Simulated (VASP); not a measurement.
Calculation: LDA (Ceperley-Alder, Perdew-Zunger), VASP's LDA PAW potentials (set 64) (plane waves; VASP).

Input for VASP

**INCAR**
```
SIGMA  =  0.05   # width (eV)
LASPH  =  .TRUE.
ALGO  =  Normal
ISMEAR  =  0
PSTRESS  =  300
ENCUT  =  500   # plane-wave cut-off (eV)
EDIFF  =  1E-6   # SCF stop (eV)
PREC  =  Accurate
LMAXMIX  =  4   # l cut-off of mixed one-centre charges
LWAVE  =  .FALSE.
IBRION  =  2
SYSTEM  =  CsPbCl3
EDIFFG  =  -0.02   # ionic stop
ISIF  =  3   # ions, shape and volume
LREAL  =  .FALSE.   # projection in real space or not
LCHARG  =  .FALSE.
NSW  =  40   # most ionic steps
NELM  =  100   # most electronic steps
```

File KPOINTS:
```
Automatic mesh
0
Gamma
5 5 5
0 0 0
```

POSCAR:
```
CsPbCl3
1.0
  4.9553439395   0.0000000000   0.0000000000
  0.0000000000   4.9553439395   0.0000000000
  0.0000000000   0.0000000000   4.9553439395
Cs Pb Cl
1 1 3
Direct
  0.0000000000   0.0000000000   0.0000000000
  0.5000000000   0.5000000000   0.5000000000
  0.5000000000   0.0000000000   0.5000000000
  0.0000000000   0.5000000000   0.5000000000
  0.5000000000   0.5000000000   0.0000000000
```

POTCAR, in this order: Cs_sv Pb_d Cl (LDA.64 set). Program: vasp_std.

Energy and stress use the plane-wave basis of the starting cell.

Problem. Predict the energy per atom (σ→0), volume per atom.

Solution. 
The energy per atom (σ→0) is -3.163 eV/atom and the volume per atom is 22.43 Å^3/atom.

### OSZICAR
```
...
       N       E                     dE             d eps       ncg     rms          rms(c)
DAV:   1    -0.158187828962E+02    0.66600E-01   -0.10260E-01   672   0.475E+00    0.412E-01
DAV:   2    -0.158157392959E+02    0.30436E-02   -0.71902E-03   692   0.135E+00    0.123E-01
DAV:   3    -0.158151732450E+02    0.56605E-03   -0.21060E-03   730   0.714E-01    0.599E-02
DAV:   4    -0.158151655936E+02    0.76514E-05   -0.80726E-05   794   0.822E-02    0.447E-02
DAV:   5    -0.158151606124E+02    0.49812E-05   -0.10669E-05   640   0.486E-02    0.837E-03
DAV:   6    -0.158151607000E+02   -0.87569E-07   -0.24961E-06   452   0.113E-02
   4 F= 0.51842499E+01 E0= 0.51842499E+01  d E =-.319260E+00
```

The compound is CsPbCl3 in the cubic perovskite structure, the ideal cubic form; the compound distorts at low or room temperature. This run relaxes it under an external pressure of 30 GPa. Symmetry was kept, so distortions that lower it aren't found.
